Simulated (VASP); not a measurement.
Output of a VASP run:

### OSZICAR
```
       N       E                     dE             d eps       ncg     rms          rms(c)
DAV:   1     0.109896896759E+03    0.10990E+03   -0.86636E+03  1496   0.121E+03
DAV:   2    -0.168008398066E+01   -0.11158E+03   -0.10593E+03  1661   0.286E+02
DAV:   3    -0.637112096774E+01   -0.46910E+01   -0.46719E+01  1781   0.595E+01
DAV:   4    -0.640713704713E+01   -0.36016E-01   -0.36009E-01  1601   0.545E+00
DAV:   5    -0.640767298842E+01   -0.53594E-03   -0.53594E-03  1786   0.659E-01    0.113E+01
DAV:   6    -0.599918691693E+01    0.40849E+00   -0.86683E-01  2174   0.150E+01    0.838E+00
DAV:   7    -0.598327757932E+01    0.15909E-01   -0.16423E-01  1516   0.350E+00    0.350E+00
DAV:   8    -0.597837879188E+01    0.48988E-02   -0.21888E-02  1556   0.218E+00    0.262E-01
DAV:   9    -0.597796145914E+01    0.41733E-03   -0.25965E-03  1686   0.889E-01    0.721E-02
DAV:  10    -0.597794778628E+01    0.13673E-04   -0.18150E-04  1596   0.158E-01    0.608E-02
DAV:  11    -0.597794810259E+01   -0.31631E-06   -0.94785E-06  1761   0.250E-02
   1 F= -.44320764E+01 E0= -.44321236E+01  d E =-.443208E+01
       N       E                     dE             d eps       ncg     rms          rms(c)
DAV:   1    -0.798738615319E+01   -0.20094E+01   -0.40639E+01  1556   0.854E+01    0.100E+01
DAV:   2    -0.598914632150E+01    0.19982E+01   -0.53899E+00  1566   0.372E+01    0.326E+00
DAV:   3    -0.585002295022E+01    0.13912E+00   -0.53210E-01  1576   0.728E+00    0.281E+00
DAV:   4    -0.583987784224E+01    0.10145E-01   -0.21792E-02  1596   0.163E+00    0.131E+00
DAV:   5    -0.583688074558E+01    0.29971E-02   -0.21492E-03  1756   0.818E-01    0.608E-01
DAV:   6    -0.583665848807E+01    0.22226E-03   -0.13463E-03  1571   0.370E-01    0.509E-02
DAV:   7    -0.583665969248E+01   -0.12044E-05   -0.10313E-04  1751   0.153E-01    0.421E-02
DAV:   8    -0.583665687693E+01    0.28155E-05   -0.11565E-05  1586   0.515E-02    0.108E-02
DAV:   9    -0.583665664415E+01    0.23278E-06   -0.10415E-06   763   0.174E-02
   2 F= -.44536649E+01 E0= -.44537195E+01  d E =-.215886E-01
       N       E                     dE             d eps       ncg     rms          rms(c)
DAV:   1    -0.627735215841E+01   -0.44070E+00   -0.70470E+00  1481   0.369E+01    0.499E+00
DAV:   2    -0.597084739239E+01    0.30650E+00   -0.70934E-01  1571   0.140E+01    0.224E+00
DAV:   3    -0.593766672480E+01    0.33181E-01   -0.87513E-02  1601   0.364E+00    0.203E+00
DAV:   4    -0.593334145500E+01    0.43253E-02   -0.66994E-03  1551   0.789E-01    0.356E-01
DAV:   5    -0.593274323077E+01    0.59822E-03   -0.17262E-03  1761   0.745E-01    0.604E-02
DAV:   6    -0.593275975241E+01   -0.16522E-04   -0.22556E-04  1491   0.157E-01    0.463E-02
DAV:   7    -0.593276246197E+01   -0.27096E-05   -0.26074E-06  1554   0.154E-02    0.289E-02
DAV:   8    -0.593276102653E+01    0.14354E-05   -0.38148E-06  1396   0.340E-02    0.247E-03
DAV:   9    -0.593276104667E+01   -0.20136E-07   -0.34399E-07   733   0.535E-03
   3 F= -.44837784E+01 E0= -.44838297E+01  d E =-.517021E-01
```

OUTCAR:
```
------------------------ aborting loop because EDIFF is reached ----------------------------------------
  FORCE on cell =-STRESS in cart. coord.  units (eV):
  Direction    XX          YY          ZZ          XY          YZ          ZX
  --------------------------------------------------------------------------------------
  Total        1.4574415      1.4574415      1.4574415      0.0000000      0.0000000     -0.0000000
  in kB       50.2918922     50.2918922     50.2918922      0.0000000      0.0000000     -0.0000000
  external PRESSURE =       0.2918922 kB  Pullay stress =      50.0000000 kB
  volume of cell :       46.43
      direct lattice vectors                 reciprocal lattice vectors
    -0.000000000  2.852711927  2.852711927    -0.175271816  0.175271816  0.175271816
     2.852711927 -0.000000000  2.852711927     0.175271816 -0.175271816  0.175271816
     2.852711927  2.852711927  0.000000000     0.175271816  0.175271816 -0.175271816
  FREE ENERGIE OF THE ION-ELECTRON SYSTEM (eV)
  ---------------------------------------------------
  free  energy   TOTEN  =        -5.9327610467 eV

  energy  without entropy=       -5.9329148841  energy(sigma->0) =       -5.93281233
  enthalpy is  TOTEN    =        -4.4837784434 eV   P V=        1.4489826033

 reached required accuracy - stopping structural energy minimisation
```
(Selected blocks of OUTCAR.)

### POSCAR
```
HgS
1
    0.0000000000     2.9149292129     2.9149292129
    2.9149292129     0.0000000000     2.9149292129
    2.9149292129     2.9149292129     0.0000000000
Hg S
1 1
Direct
  0.0000000000   0.0000000000   0.0000000000
  0.2500000000   0.2500000000   0.2500000000
```

Q: Write an INCAR and KPOINTS that could have produced this output.

A: Several could match; the one computed here: the input of the run itself, LDA (Ceperley-Alder, Perdew-Zunger), plane waves, VASP's LDA PAW potentials (set 64).

### KPOINTS
```
Regular mesh
0
gamma
  11 11 11
```

**INCAR**
```
ALGO=Normal
EDIFF=1E-6
EDIFFG=-0.02
ENCUT=500
IBRION=2
ISIF=3
ISMEAR=1
LASPH=.TRUE.
LCHARG=.FALSE.
LMAXMIX=6
LREAL=.FALSE.
LWAVE=.FALSE.
NELM=100
NSW=40
PREC=Accurate
PSTRESS=50
SIGMA=0.1
SYSTEM=HgS
```

POTCAR, in this order: Hg S (LDA.64 set). Program: vasp_std.

Energy and stress use the plane-wave basis of the starting cell.

The compound is HgS in the zinc blende structure, metacinnabar; cinnabar is the stable form. This run relaxes it under an external pressure of 5 GPa. Symmetry was kept, so distortions that lower it aren't found.
